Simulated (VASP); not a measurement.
All values below come from vdW-DF-cx, VASP's PBE PAW potentials (set 64) (plane waves; VASP).

The input files of a VASP run:

INCAR:
```
SYSTEM=ZrS2
PREC=Accurate; ENCUT=520; LREAL=.FALSE.
LASPH=.TRUE.
EDIFF=1E-7; NELM=100; ALGO=Normal
LMAXMIX=4
ISMEAR=0; SIGMA=0.05
GGA=CX; LUSE_VDW=.TRUE.; AGGAC=0.0
IBRION=2; NSW=30; ISIF=4
EDIFFG=-0.01
LWAVE=.FALSE.; LCHARG=.FALSE.
```

### POSCAR
```
ZrS2
1.0
  1.8183312205  -3.1494420806   0.0000000000
  1.8183312205   3.1494420806   0.0000000000
  0.0000000000   0.0000000000   5.8166126069
Zr S
1 2
Cart
  0.0000000000   0.0000000000   0.0000000000
  1.8183312205   1.0498161265   1.4607757561
  1.8183312205  -1.0498161265   4.3558368508
```

**KPOINTS**
```
Regular mesh
0
G
7 7 4
0 0 0
```

POTCAR, in this order: Zr_sv S (PBE.64 set). Program: vasp_std.

Task: Estimate the energy per atom (σ→0).

Result: 
```json
{
 "energy per atom (σ→0)": "-5.442 eV/atom"
}
```

File OSZICAR:
```
...
   2 F= -.16324492E+02 E0= -.16324492E+02  d E =-.467434E-04
       N       E                     dE             d eps       ncg     rms          rms(c)
DAV:   1    -0.163245263000E+02   -0.34321E-04   -0.13183E-02   912   0.687E-01    0.874E-02
DAV:   2    -0.163245152601E+02    0.11040E-04   -0.61484E-04  1032   0.161E-01    0.388E-02
DAV:   3    -0.163245089606E+02    0.62995E-05   -0.22010E-05  1384   0.318E-02    0.224E-02
DAV:   4    -0.163245065096E+02    0.24510E-05   -0.12563E-05  1072   0.226E-02    0.467E-03
DAV:   5    -0.163245064342E+02    0.75435E-07   -0.95106E-07  1144   0.651E-03
   3 F= -.16324506E+02 E0= -.16324506E+02  d E =-.612222E-04
```

The compound is ZrS2 in the 1T layered structure. This run relaxes it. Symmetry was kept, so distortions that lower it aren't found.
